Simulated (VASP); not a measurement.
## VASP 6.6.1 run: LaP

INCAR

```
NSW = 0
LWAVE = .FALSE.
LCHARG = .FALSE.
GGA = PE
ISIF = 2
PREC = Accurate
ENCUT = 400
IBRION = -1
SIGMA = 0.02
ISMEAR = -1
LASPH = .TRUE.
LREAL = .FALSE.
NBANDS = 15
NELM = 95
IVDW = 10
EDIFF = 1E-7
```

KPOINTS

```
KPOINTS created by Atomic Simulation Environment
0
Gamma
8 8 8
0 0 0
```

POSCAR

```
La P
 1.0000000000000000
     0.0000000000000000    3.1622830549000001    3.0374441022999998
     3.1622830549000001    0.0000000000000000    3.0374441022999998
     3.1622830549000001    3.1622830549000001    0.0000000000000000
 La  P
   1   1
Cartesian
  0.0000000000000000  0.0000000000000000  0.0000000000000000
  3.1622830549000001  3.1622830549000001  3.0374441022999989
```

The recommended PBE PAW datasets give the neutral cell 16 valence electrons.

Command

```
mpirun -np 1 vasp_std
```

Task: How does this run end, and what does it give?

Result: It converged. Results: gap between bands v and c on the k mesh -0.01 eV (bands overlap: a metal); least direct gap on the k mesh 0.24 eV; pressure -11.3 GPa. Band v is the last that the valence electrons fill when counted band by band, and c is the next.

OSZICAR

```
N       E                     dE             d eps       ncg     rms          rms(c)
DAV:   1     0.120809220435E+03    0.12081E+03   -0.47244E+03  1778   0.106E+03
DAV:   2    -0.142793358961E+01   -0.12224E+03   -0.11216E+03  2200   0.189E+02
DAV:   3    -0.131393748910E+02   -0.11711E+02   -0.11396E+02  2528   0.897E+01
DAV:   4    -0.136879209773E+02   -0.54855E+00   -0.54675E+00  3227   0.150E+01
DAV:   5    -0.137068145235E+02   -0.18894E-01   -0.18885E-01  2478   0.258E+00    0.393E+00
DAV:   6    -0.133129818123E+02    0.39383E+00   -0.18312E+00  3083   0.564E+00    0.270E+00
DAV:   7    -0.133184892779E+02   -0.55075E-02   -0.10676E-01  2936   0.208E+00    0.132E+00
DAV:   8    -0.133299198034E+02   -0.11431E-01   -0.34462E-02  2681   0.179E+00    0.300E-01
DAV:   9    -0.133306171619E+02   -0.69736E-03   -0.53689E-03  3359   0.834E-01    0.213E-01
DAV:  10    -0.133305832836E+02    0.33878E-04   -0.21178E-04  2918   0.133E-01    0.804E-02
DAV:  11    -0.133305608647E+02    0.22419E-04   -0.30923E-04  3202   0.115E-01    0.258E-02
DAV:  12    -0.133305568315E+02    0.40332E-05   -0.21144E-05  2724   0.210E-02    0.615E-03
DAV:  13    -0.133305564970E+02    0.33459E-06   -0.41392E-06  3285   0.141E-02    0.212E-03
DAV:  14    -0.133305561506E+02    0.34640E-06   -0.21817E-07  1958   0.267E-03    0.909E-04
DAV:  15    -0.133305560559E+02    0.94671E-07   -0.20368E-08  1074   0.201E-03
   1 F= -.15188268E+02 E0= -.15188167E+02  d E =-.201563E-03
```

Standard output (part)

```
POSCAR found type information on POSCAR LaP
 POSCAR found :  2 types and       2 ions
 LDA part: xc-table for (Slater+PW92), standard interpolation
 POSCAR, INCAR and KPOINTS ok, starting setup
 WAVECAR not read
 entering main loop
```

On sound settings PBE gives a gap of -0.01 eV on its mesh and a pressure of -5.3 GPa for the intended cell.

Cost: the VASP run behind this (2 atoms in its input) took 22 s (wall time) on one MPI rank of Intel Xeon 6975P-C. The host was shared, so the time is rough.
